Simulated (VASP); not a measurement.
# Si (a cell with a defect) in VASP: further runs, part 2 of 2

VASP 6.6.1. The steps go on from the part before.

**3. Single point, PBE+D3(BJ), collinear spin**

INCAR reads:

```
SYSTEM = Si
  ALGO = Normal
  EDIFF = 1E-6
  ENCUT = 400
  GGA = PE
  GGA_COMPAT = .FALSE.
  ISIF = 2
  ISMEAR = 0
  ISPIN = 2
  IVDW = 12
  LASPH = .TRUE.
  LCHARG = .FALSE.
  LORBIT = 11
  LREAL = Auto
  LWAVE = .FALSE.
  MAGMOM = 0 0 0 0 1 0 0 0 0 0 0 0 0 0 0 0 0 0 0 0 0 0 0 0 0 0 0 0 0 0 0 0 0 0 0 0 0 0 0 0 0 0 0 0 0 0 0 0 0 0 0 0 0 0 0 0 0 0 0 0 0 0 0
  NBANDS = 167
  NELECT = 253.0
  NELM = 200
  PREC = Accurate
  SIGMA = 0.05
```

KPOINTS reads:

```
k-points
0
G
  1 1 1
  0 0 0
```

POSCAR reads:

```
Si
1.0
   10.8600000000      0.0000000000      0.0000000000
    0.0000000000     10.8600000000      0.0000000000
    0.0000000000      0.0000000000     10.8600000000
Si
63
Direct
    0.5007019213     -0.0002558872     -0.0002162664
    0.6283212716      0.1217723562      0.1252108657
    0.7501983602      0.2495962885      0.0000653285
    0.8750164033      0.3752172443      0.1246235779
    0.7585093184     -0.0084259530      0.2416488982
    0.8740721913      0.1224001238      0.3717612766
   -0.0075300499     -0.0072757877      0.0069849284
    0.1221502741      0.1222486163      0.1241291587
    0.2489836073      0.2492267570      0.0001958967
    0.3752594043      0.3749669433      0.1246337044
    0.5010182203      0.5011800477     -0.0000117362
    0.6280702560      0.6281494906      0.1238968660
    0.7586475811      0.7590817640      0.0086724765
    0.2493222701     -0.0002820864      0.2493812946
    0.3748861613      0.1248731545      0.3743243705
    0.5011857327      0.2486908697      0.2490527933
    0.6251721673      0.3748979874      0.3741578907
    0.7501381449      0.5007094710      0.2492824417
    0.8753560996      0.6281822399      0.3715562382
    0.5007570121     -0.0002800864      0.4985817983
    0.6252562989      0.1246628028      0.6244598200
    0.7502539840      0.2493681682      0.4988098731
    0.8750073685      0.3752792855      0.6247407845
    0.7500946193     -0.0003954501      0.7502341951
    0.8752323505      0.1223828619      0.8773825059
   -0.0004325710      0.5008478418     -0.0002420989
    0.1223689835      0.6277458512      0.1250701237
    0.2494614566      0.7505092730      0.0000582106
    0.3751020303      0.8752098666      0.1246912836
   -0.0004856197      0.2494765025      0.2493525768
    0.1244868737      0.3753000911      0.3742303620
    0.2492003467      0.5008737552      0.2491644052
    0.3745748443      0.6255505836      0.3742586915
    0.5005995803      0.7502634026      0.2493347253
    0.6277435923      0.8757205255      0.3717605851
   -0.0004111940     -0.0001347639      0.4987502000
    0.1247379059      0.1245106749      0.6246850252
    0.2498831229      0.2503268601      0.4997657021
    0.3750184170      0.3752071984      0.6246795418
    0.4998693859      0.5001766708      0.4994706850
    0.6254828580      0.6252798140      0.6246377646
    0.7502253062      0.7505291944      0.4990318092
    0.8750422742      0.8752227156      0.6245727004
    0.2490756425     -0.0004659253      0.7506477141
    0.3746554367      0.1247539430      0.8750791751
    0.4998577197      0.2499763050      0.7496175037
    0.6251932196      0.3751574892      0.8749572813
    0.7504264349      0.5011994608      0.7508865390
    0.8740422947      0.6284900460      0.8779258405
   -0.0081429296      0.7579498395      0.2410033353
    0.1217613773      0.8744363976      0.3713601849
   -0.0006502335      0.5012664909      0.4985022447
    0.1244712628      0.6253785221      0.6244560729
    0.2486575283      0.7506373918      0.4985711806
    0.3748904832      0.8750038013      0.6245466095
   -0.0004645196      0.2488956402      0.7504377232
    0.1244290104      0.3747824003      0.8749516301
    0.2498337889      0.5000157311      0.7496635571
    0.3749716884      0.6254922064      0.8749844357
    0.5009846722      0.7502486329      0.7503920245
    0.6278694741      0.8742227037      0.8775328476
   -0.0005353416      0.7502898254      0.7502745163
    0.1221392290      0.8755476189      0.8773900101
```

Potentials or basis: VASP PAW PBE potentials, release 64 (Si).

Launch:

```sh
> cat potpaw_PBE.64/Si/POTCAR > POTCAR
> mpirun -np 1 vasp_gam > vasp.out
```

It took 12 min on 1 thread of Intel Xeon 8259CL, shared host; peak memory 1 GiB.

The run converged. Its results:

```
Free energy                                           : -345.7556 eV
Largest force                                         : 0.043 eV/Å
Net moment                                            : 3.00 μB per cell
Site moments                                          : Si +0.00, +0.02, -0.00, +0.16, +0.01 (each value once) μB
Valence electrons inside the program's atomic spheres : Si 1.70, 1.69, 1.65 (each value once)
Dispersion energy per atom                            : -0.317 eV
```

Forces on the atoms (eV/Å):
```
Si  -0.003 -0.001  0.006
Si  -0.013  0.004  0.004
Si   0.008  0.000  0.000
Si  -0.002  0.002 -0.001
Si  -0.025  0.013  0.012
Si   0.005  0.004  0.013
Si   0.001  0.005 -0.010
Si   0.010  0.013 -0.001
Si   0.002  0.007  0.020
Si   0.005  0.002 -0.002
Si  -0.009 -0.004  0.021
Si  -0.010 -0.007  0.002
Si  -0.032 -0.011 -0.027
Si   0.001  0.002 -0.007
Si   0.011  0.001 -0.003
Si  -0.011  0.007 -0.018
Si   0.000 -0.007 -0.001
Si   0.006 -0.003 -0.003
Si   0.007 -0.005  0.005
Si  -0.005 -0.019  0.004
Si   0.001 -0.001 -0.007
Si   0.021  0.006  0.007
Si   0.001 -0.001  0.000
Si   0.007  0.002 -0.001
Si   0.008  0.006 -0.011
Si   0.001 -0.006  0.005
Si  -0.001 -0.005  0.006
Si  -0.002  0.005 -0.002
Si   0.002 -0.004 -0.001
Si   0.001 -0.001 -0.006
Si   0.000  0.006  0.002
Si  -0.003 -0.009 -0.019
Si   0.000  0.003  0.004
Si  -0.003  0.009 -0.006
Si  -0.002  0.001  0.001
Si  -0.003  0.000  0.005
Si  -0.004  0.003  0.005
Si   0.002 -0.002 -0.002
Si  -0.001  0.000 -0.001
Si  -0.002 -0.007  0.004
Si  -0.001  0.000  0.008
Si   0.006  0.005  0.001
Si  -0.004 -0.005  0.000
Si   0.003 -0.024 -0.009
Si   0.001  0.001  0.002
Si  -0.002  0.003 -0.004
Si   0.003  0.010  0.002
Si   0.022 -0.011 -0.008
Si   0.003 -0.014 -0.008
Si   0.010 -0.019  0.018
Si   0.006 -0.006  0.013
Si  -0.020 -0.007  0.002
Si   0.002  0.003 -0.003
Si   0.005  0.021  0.008
Si   0.008  0.000  0.000
Si  -0.025  0.009 -0.006
Si   0.000 -0.002 -0.001
Si   0.004 -0.002  0.000
Si   0.011 -0.001 -0.003
Si  -0.009  0.025  0.001
Si  -0.001 -0.008  0.000
Si   0.002  0.009 -0.004
Si   0.005  0.002 -0.006
```

Levels at points of the mesh, in eV from the Fermi level:
Spin up:
```tsv
k point	band 124	band 125	band 126	band 127	band 128	band 129	band 130	band 131	band 132	band 133
(0.00, 0.00, 0.00)	-0.93	-0.92	-0.12	-0.11	-0.11	0.11	0.11	0.16	0.16	0.16
```
Spin down:
```csv
k point,band 121,band 122,band 123,band 124,band 125,band 126,band 127,band 128,band 129,band 130
"(0.00, 0.00, 0.00)",-1.70,-1.70,-0.81,-0.81,-0.81,0.13,0.14,0.14,0.14,0.14
```

Caveat: the k points lie up to 0.58 Å⁻¹ apart; the cell carries a net charge on a neutralising background, which shifts energy and pressure; the cell is charged against a uniform background, so pressure and absolute levels hang on convention.

**4. Single point, PBE+D3(BJ), collinear spin**

INCAR reads:

```
PREC     = Accurate       # precision mode
ENCUT    = 400            # plane-wave cutoff, eV
EDIFF    = 1E-6           # SCF threshold, eV
ISMEAR   = 0              # smearing method
SIGMA    = 0.05           # smearing width, eV
LREAL    = Auto         
LASPH    = T              # aspherical terms in the spheres
NELM     = 200            # most SCF steps
ALGO     = Normal         # electronic algorithm
ISIF     = 2              # what is computed and relaxed
LWAVE    = F              # write WAVECAR
LCHARG   = F              # write CHGCAR
ISPIN    = 2              # spin polarisation
MAGMOM   = 0 0 0 0 1 0 0 0 0 0 0 0 0 0 0 0 0 0 0 0 0 0 0 0 0 0 0 0 0 0 0 0 0 0 0 0 0 0 0 0 0 0 0 0 0 0 0 0 0 0 0 0 0 0 0 0 0 0 0 0 0 0 0 # initial moments
LORBIT   = 11             # projections on sites
GGA      = PE             # functional
IVDW     = 12             # dispersion correction
NBANDS   = 167            # bands
NELECT   = 253.0        
GGA_COMPAT= F
```

KPOINTS reads:

```
regular mesh
0
Gamma
  1 1 1
```

POSCAR reads:

```
Si
1.0
   10.8600000000      0.0000000000      0.0000000000
    0.0000000000     10.8600000000      0.0000000000
    0.0000000000      0.0000000000     10.8600000000
Si
63
Direct
    0.5026698414      0.0005210076      0.0026697403
    0.6327620778      0.1172379222      0.1327622539
    0.7494789924      0.2473301586      0.0026697403
    0.8747566501      0.3745240402      0.1252433499
    0.8672378497     -0.1172378497      0.1327621503
    0.8672377461      0.1172379222      0.3672379222
   -0.0026696680     -0.0005215500      0.0026696680
    0.1245240628      0.1247565956      0.1252431226
    0.2503115715      0.2496702694      0.0003298546
    0.3759251011      0.3740748989      0.1255587321
    0.5003297306      0.4996884285      0.0003298546
    0.6252434044      0.6254759372      0.1252431226
    0.7505215500      0.7526696680      0.0026696680
    0.2499999977      0.0000000757      0.2500000757
    0.3754760676      0.1247567569      0.3747567569
    0.5026695396      0.2473304604      0.2494787862
    0.6252432431      0.3745239324      0.3747567569
    0.7499999243      0.5000000023      0.2500000757
    0.8747568774      0.6254759372      0.3747565956
    0.5026695396     -0.0005212138      0.4973304604
    0.6252432431      0.1247567569      0.6245239324
    0.7505212138      0.2473304604      0.4973304604
    0.8744412679      0.3740748989      0.6240748989
    0.7499999243      0.0000000757      0.7500000023
    0.8747568774      0.1247565956      0.8754759372
   -0.0003297399      0.5003111791      0.0003297399
    0.1240746931      0.6259253069      0.1255581244
    0.2496888209      0.7503297399      0.0003297399
    0.3754759598      0.8752433499      0.1252433499
   -0.0026697403      0.2473301586      0.2505210076
    0.1240744372      0.3740743394      0.3744416295
    0.2499997422      0.5000002578      0.2500004008
    0.3759256606      0.6259255628      0.3744416295
    0.5026698414      0.7526697403      0.2505210076
    0.6327620778      0.8827622539      0.3672379222
   -0.0026697403      0.0005210076      0.4973301586
    0.1240744372      0.1244416295      0.6240743394
    0.2496887227      0.2496702759      0.4996702759
    0.3749785184      0.3750214816      0.6250214816
    0.5003297241      0.5003112773      0.4996702759
    0.6255583705      0.6259255628      0.6240743394
    0.7494789924      0.7526697403      0.4973301586
    0.8747566501      0.8752433499      0.6245240402
    0.2499997422      0.0000004008      0.7500002578
    0.3759256606      0.1244416295      0.8759255628
    0.5003297241      0.2496702759      0.7503112773
    0.6255583705      0.3740743394      0.8759255628
    0.7499995992      0.5000002578      0.7500002578
    0.8744418756      0.6259253069      0.8759253069
   -0.0026696680      0.7526696680      0.2494784500
    0.1245240628      0.8752431226      0.3747565956
   -0.0003298546      0.4996884285      0.4996702694
    0.1250213734      0.6249786266      0.6250210987
    0.2503115715      0.7503298546      0.4996702694
    0.3759251011      0.8755587321      0.6240748989
   -0.0003298546      0.2496702694      0.7496884285
    0.1250213734      0.3750210987      0.8749786266
    0.2499998795      0.5000001205      0.7500001205
    0.3749789013      0.6249786266      0.8749786266
    0.5003297306      0.7503298546      0.7496884285
    0.6252434044      0.8752431226      0.8754759372
   -0.0003297399      0.7503297399      0.7503111791
    0.1240746931      0.8755581244      0.8759253069
```

Launch:

```sh
> cat potpaw_PBE.64/Si/POTCAR > POTCAR
> mpirun -np 1 vasp_gam > vasp.out
```

Wall time 12 min (1 thread of Intel Xeon 8259CL, shared host); peak memory 1 GiB.

Results (log left out):

- Free energy: -345.7567 eV
- Largest force: 0.027 eV/Å
- Net moment: 3.00 μB per cell
- Site moments: Si +0.02, +0.16, +0.00, -0.00, +0.01 (each value once) μB
- Valence electrons inside the program's atomic spheres: Si 1.69, 1.65, 1.70 (each value once)
- Dispersion energy per atom: -0.317 eV

Forces on the atoms (eV/Å):
```
Si   0.016 -0.003  0.016
Si  -0.016  0.016 -0.016
Si   0.003 -0.016  0.016
Si  -0.005 -0.007  0.005
Si   0.016 -0.016 -0.016
Si   0.016  0.016  0.016
Si  -0.016  0.003  0.016
Si  -0.007 -0.005  0.005
Si  -0.006 -0.001  0.001
Si  -0.005  0.005  0.003
Si   0.001  0.006  0.001
Si   0.005  0.007  0.005
Si  -0.003  0.016  0.016
Si   0.000  0.000  0.000
Si   0.007 -0.005 -0.005
Si   0.016 -0.016  0.003
Si   0.005 -0.007 -0.005
Si   0.000  0.000  0.000
Si  -0.005  0.007 -0.005
Si   0.016  0.003 -0.016
Si   0.005 -0.005 -0.007
Si  -0.003 -0.016 -0.016
Si  -0.003  0.005  0.005
Si   0.000  0.000  0.000
Si  -0.005 -0.005  0.007
Si  -0.001 -0.006  0.001
Si   0.005 -0.005  0.003
Si   0.006  0.001  0.001
Si   0.007  0.005  0.005
Si  -0.016 -0.016 -0.003
Si   0.005  0.005 -0.003
Si   0.000  0.000  0.000
Si  -0.005 -0.005 -0.003
Si   0.016  0.016 -0.003
Si  -0.016 -0.016  0.016
Si  -0.016 -0.003 -0.016
Si   0.005 -0.003  0.005
Si   0.006 -0.001 -0.001
Si   0.000  0.000  0.000
Si   0.001 -0.006 -0.001
Si   0.003 -0.005  0.005
Si   0.003  0.016 -0.016
Si  -0.005  0.005 -0.007
Si   0.000  0.000  0.000
Si  -0.005 -0.003 -0.005
Si   0.001 -0.001 -0.006
Si   0.003  0.005 -0.005
Si   0.000  0.000  0.000
Si  -0.003 -0.005 -0.005
Si  -0.016  0.016  0.003
Si  -0.007  0.005 -0.005
Si  -0.001  0.006 -0.001
Si   0.000  0.000  0.000
Si  -0.006  0.001 -0.001
Si  -0.005  0.003  0.005
Si  -0.001 -0.001  0.006
Si   0.000  0.000  0.000
Si   0.000  0.000  0.000
Si   0.000  0.000  0.000
Si   0.001  0.001  0.006
Si   0.005  0.005  0.007
Si  -0.001  0.001 -0.006
Si   0.005  0.003 -0.005
```

Levels at points of the mesh, in eV from the Fermi level:
Spin up:
```csv
k point,band 125,band 126,band 127,band 128,band 129,band 130,band 131,band 132
"(0.00, 0.00, 0.00)",-0.92,-0.11,-0.11,-0.11,0.11,0.11,0.16,0.16
```
Spin down:
| k point | band 121 | band 122 | band 123 | band 124 | band 125 | band 126 | band 127 | band 128 | band 129 | band 130 |
| --- | --- | --- | --- | --- | --- | --- | --- | --- | --- | --- |
| (0.00, 0.00, 0.00) | -1.70 | -1.70 | -0.81 | -0.81 | -0.81 | 0.14 | 0.14 | 0.14 | 0.14 | 0.14 |

Caveat: the k points lie up to 0.58 Å⁻¹ apart; the cell carries a net charge on a neutralising background, which shifts energy and pressure; the cell is charged against a uniform background, so pressure and absolute levels hang on convention.
